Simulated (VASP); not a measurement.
VASP runs on SrF$_{2}$ (space group Fm-3m) share one base input (PBE GGA, plane waves, VASP's PBE PAW potentials (set 64)) and change the settings named in each case.

File KPOINTS:
```
Regular mesh
0
Gamma
  8 8 8
0 0 0
```

**POSCAR**
```
SrF2
1
    0.0000000000     2.8473880000     2.8473880000
    2.8473880000     0.0000000000     2.8473880000
    2.8473880000     2.8473880000     0.0000000000
Sr F
1 2
Direct
  0.0000000000   0.0000000000   0.0000000000
  0.7500000000   0.7500000000   0.7500000000
  0.2500000000   0.2500000000   0.2500000000
```

INCAR:
```
SYSTEM = SrF2
PREC = Accurate
ENCUT = 400
EDIFF = 1E-6
NELM = 100
ALGO = Normal
LREAL = .FALSE.
LASPH = .TRUE.
ISMEAR = 0
SIGMA = 0.01
GGA = PE
LMAXMIX = 4
LWAVE = .FALSE.
LCHARG = .FALSE.
ISIF = 2
```

POTCAR, in this order: Sr_sv F (PBE.64 set). Program: vasp_std.

```
change                                                                                                                          E(σ→0) (eV/atom)  pressure (GPa)  gap on the mesh (eV)
------------------------------------------------------------------------------------------------------------------------------  ----------------  --------------  --------------------
base run                                                                                                                                 -5.6731           -0.57                  7.25
GGA = PS                                                                                                                                 -5.8700             ___                   ___
GGA_COMPAT = .FALSE., LNONCOLLINEAR = .TRUE., LSORBIT = .TRUE., MAGMOM = 0.0 0.0 0.0 0.0 0.0 0.0 0.0 0.0 0.0, program vasp_ncl           -5.7019           -0.56                  7.25
KPOINTS 2×2×2 Γ-centred mesh                                                                                                             -5.6573            0.14                  7.23
```

### Question
Complete the blanks.

### Answer

- GGA = PS, pressure (GPa): -4.66
- GGA = PS, gap on the mesh (eV): 7.08

Energies of different potentials or functionals have different zeros.  At 400 eV the pressures carry a negative Pulay error large enough to flip their sign: this cell is compressed, though the base run's negative pressure suggests a stretched one. Compare pressures only between rows at the same cutoff.

Left out are runs that ran out of time, are held back, or changed the cell or the kind of run, fixed moments of cells without a moment, rows past the twelfth, gaps on odd meshes, pressures of charged cells and columns that move by less than the noise.

The structure comes from a computed database's SrF2 entry; how it stands against other phases isn't given here. The cell was not relaxed at this level, its lattice was scaled by up to 2.5 %.
